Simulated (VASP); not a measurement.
Input of a VASP 6.6.1 run:

INCAR

```
SYSTEM = SrSi2N3
PREC     = Accurate       ! precision mode
ENCUT    = 520            ! plane-wave cutoff, eV
EDIFF    = 1E-6           ! SCF threshold, eV
ISMEAR   = 1              ! smearing method
SIGMA    = 0.0653         ! smearing width, eV
LREAL    = .FALSE.        ! projectors in reciprocal space
LASPH    = .TRUE.         ! aspherical terms in the spheres
NELM     = 100            ! most SCF steps
ALGO     = Fast           ! electronic algorithm
ISIF     = 2              ! what is computed and relaxed
LWAVE    = .FALSE.        ! write WAVECAR
LCHARG   = .FALSE.        ! write CHGCAR
GGA      = PE             ! functional
NBANDS   = 45             ! bands
```

Contents of KPOINTS:

```
regular mesh
0
G
  3 3 1
  0 0 0
```

File POSCAR:

```
SrSi2N3
1.0
   -5.1237790000      0.0000000000      0.0000000000
    0.0516750000      5.9000290000      0.0000000000
    0.0000000000      0.0000000000    -14.9461550000
Si N Sr
4 6 2
Direct
    0.0138485033      0.2964619326      0.7467035502
    0.4889395148      0.9734497915      0.7517527418
    0.0010267234      0.8273769502      0.8585965421
    0.5246099815      0.9398472448      0.9818740004
    0.3033231356      0.2501153808      0.7376799585
    0.7912876962      0.0291878226      0.7908640717
    0.3310682902      0.9117900946      0.8793345847
    0.8228611001      0.8661330309      0.9580690820
    0.4777525202      0.7451636255      0.6938903685
    0.9735583663      0.5423495376      0.8340866263
    0.9730734878      0.2950460074      0.9721179795
    0.4857280463      0.4395193651      0.8573543497
```

Potentials or basis: VASP PAW PBE potentials, release 64 (Si, N, Sr_sv).

Command:

```bash
$ cat potpaw_PBE.64/Si/POTCAR potpaw_PBE.64/N/POTCAR potpaw_PBE.64/Sr_sv/POTCAR > POTCAR
$ mpirun -np 1 vasp_std > vasp.out
```

Question: What does it give for the band gap on the k mesh?

Answer: None (metal or under the smearing width).

Question: What does it give for the largest force?

Answer: 7.493 eV/Å.

Forces in eV/Å, atoms in the order of the input:
```
Si   6.390  1.346 -2.364
Si   2.371  1.669 -0.761
Si   0.967  0.351  0.069
Si   2.395  0.210  0.662
N   -6.384 -3.843  0.779
N   -4.338  2.957 -0.296
N    0.932  0.535  0.280
N   -1.915 -0.497 -0.071
N    0.392 -2.012  0.606
N   -0.126 -2.207  0.765
Sr  -0.441 -0.556 -1.132
Sr  -0.243  2.049  1.463
```

Caveat: the k mesh is coarse (spacing up to 0.41 Å⁻¹), so the values aren't converged.

Time and hardware: the PBE single point behind this (12 atoms in its input) took 5.2 min on one MPI rank of Intel Xeon Platinum 8488C (Sapphire Rapids). The host was shared, so the time is rough.
